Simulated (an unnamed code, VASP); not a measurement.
## GaF in VASP and in the unnamed code

File INCAR:

```
SYSTEM = GaF
ALGO     = Normal         ! electronic algorithm
EDIFF    = 1E-6           ! SCF threshold, eV
EDIFFG   = -0.01          ! ionic threshold
ENCUT    = 600            ! plane-wave cutoff, eV
GGA      = RP             ! functional
IBRION   = 2              ! ionic algorithm
ISIF     = 3              ! what is computed and relaxed
ISMEAR   = -1             ! smearing method
LASPH    = .True.         ! aspherical terms in the spheres
LCHARG   = .False.        ! write CHGCAR
LREAL    = .False.        ! projectors in reciprocal space
LWAVE    = .False.        ! write WAVECAR
NELM     = 100            ! most SCF steps
NSW      = 40             ! ionic steps
PREC     = Accurate       ! precision mode
SIGMA    = 0.05           ! smearing width, eV
```

KPOINTS

```
k-points
0
Gamma
  9 9 7
  0 0 0
```

POSCAR

```
GaF
1.0
    2.8876551000      0.0000000000      0.0000000000
    0.0000000000      2.8876551000      0.0000000000
    0.0000000000      0.0000000000      3.9161309000
Ga F
1 1
Direct
    0.0000000000      0.0000000000      0.0000000000
    0.5000000000      0.5000000000      0.5000000000
```

The input input.yaml:

```yaml
crystal:
  lattice:
    - [2.8876551, 0.0, 0.0]
    - [0.0, 2.8876551, 0.0]
    - [0.0, 0.0, 3.9161309]
  atoms:
    - { symbol: Ga, position: [0.0, 0.0, 0.0] }
    - { symbol: F, position: [0.5, 0.5, 0.5] }
hamiltonian:
  xc: rpbe
  pseudopotentials: { kind: paw }
kpoints:
  mp_grid: { grid: [9, 9, 7] }
scf:
  occupations: { method: fermi_dirac, width: 0.05 }
output:
  forces: true
  stress: true
  eigenvalues: true
  write_density: true
  write_potential: true
  elf: true
  volumetric_format: npy
relax:
  f_tol: 0.01
  max_steps: 40
  cell: { stress_tol: 0.05 }
```

The cell was built by a generator and needn't be a form met in nature.

Alike in both runs: task relaxation of cell and atoms; functional RPBE; k mesh 9 × 9 × 7; occupations fermi-dirac, width 0.05 eV; no spin polarisation.

```csv
,VASP,unnamed code
version,VASP 6.6.1,unnamed code
potentials or method,"VASP PAW PBE potentials, release 64 (Ga_d, F)",unnamed-code PAW
plane-wave cutoff (eV),600,420
valence electrons in the cell,20,20
```

The unnamed code gave:

* gap on the k mesh at the Fermi level, each at its own relaxed structure (eV): 1.65
* relaxed volume (Å³/atom): 17.01
* relaxed cell length with the largest relative difference (Å): 3.238
* energy change over the relaxation (meV/atom): -127

Question: Which values does VASP return?

Answer: gap on the k mesh at the Fermi level, each at its own relaxed structure (eV): 1.60; relaxed volume (Å³/atom): 16.89; relaxed cell length with the largest relative difference (Å): 3.226; energy change over the relaxation (meV/atom): -126.

Caveats: the PAW data sets were made with another functional, which shifts forces and pressure a little (VASP); an odd mesh through Γ misses points on the zone boundary, where band edges often lie (VASP); odd divisions of the mesh miss points on the zone boundary, where band edges often lie, so the gap on the mesh can be too wide (unnamed code); the plane-wave basis is chosen anew once the cell has moved, so the energies of steps on either side of that aren't comparable (unnamed code); the pressure holds a Pulay correction of +0.3 GPa for the finite cutoff (unnamed code); the PAW data sets come from PBE, with cores solved anew for the run's functional, which leaves a small shift of forces and pressure (unnamed code). RPBE gaps usually lie below the measured ones, often by a third to a half.

Time and hardware:

|  | VASP | unnamed code |
| --- | --- | --- |
| wall time | not given | 11 s |
| run on | 1 core | 2 threads |
| processor | Intel Xeon 6975P-C (Granite Rapids) | Arm Neoverse V2 |
| launch command | `mpirun -np 1 vasp_std > vasp.out` | `dft run input.yaml --threads 2 --pin off --max-ram 5632MiB --backend cpu --events-out ev --progress --plain --runs-dir out` |

Each time is that of a single run on a shared host, so it is rough. The unnamed code's time covers its whole relaxation, of 11 steps. The unnamed code was a development build.
